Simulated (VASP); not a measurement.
VASP ran on this input.

KPOINTS:
```
Regular mesh
0
Gamma
10 10 10
0 0 0
```

INCAR:
```
SYSTEM = PdIn
PREC = Accurate
ENCUT = 480
EDIFF = 1E-7
NELM = 100
ALGO = Normal
LREAL = .FALSE.
LASPH = .TRUE.
ISMEAR = 1
SIGMA = 0.1
GGA = PE
LMAXMIX = 4
LWAVE = .FALSE.
LCHARG = .FALSE.
ISIF = 2
```

File POSCAR:
```
PdIn
1
    3.2402349989     0.0000000000     0.0000000000
    0.0000000000     3.2402349989     0.0000000000
    0.0000000000     0.0000000000     3.3063622438
In Pd
1 1
Direct
  0.5000000000   0.5000000000   0.5000000000
  0.0000000000   0.0000000000   0.0000000000
```

POTCAR, in this order: In_d Pd (PBE.64 set). Program: vasp_std.

Task: Translate this PBE calculation to Quantum ESPRESSO's pw.x.

Result: One equivalent input (not run):
```
&CONTROL
  calculation = 'scf'
  pseudo_dir = './pseudo'
  outdir = './out'
  tprnfor = .true.
  tstress = .true.
/
&SYSTEM
  ibrav = 0
  nat = 2
  ntyp = 2
  ecutwfc = 82
  occupations = 'smearing'
  smearing = 'methfessel-paxton'
  degauss = 0.00735
  input_dft = 'pbe'
/
&ELECTRONS
  conv_thr = 7.3e-09
  electron_maxstep = 100
/
ATOMIC_SPECIES
  In 114.818 In.upf
  Pd 106.420 Pd.upf
CELL_PARAMETERS angstrom
     3.2402350    0.0000000    0.0000000
     0.0000000    3.2402350    0.0000000
     0.0000000    0.0000000    3.3063622
ATOMIC_POSITIONS crystal
  In   0.5000000  0.5000000  0.5000000
  Pd   0.0000000  0.0000000  0.0000000
K_POINTS automatic
  10 10 10 0 0 0
```
Limits of the translation: the potentials are each code's own (VASP's PAW set, PseudoDojo norm-conserving files in pw.x), so ENCUT and ecutwfc are chosen apart and not converted; conv_thr bounds pw.x's estimated SCF error, while EDIFF bounds the energy change between steps.

The compound is PdIn in the CsCl type structure. This cell was strained or had an atom moved on purpose.
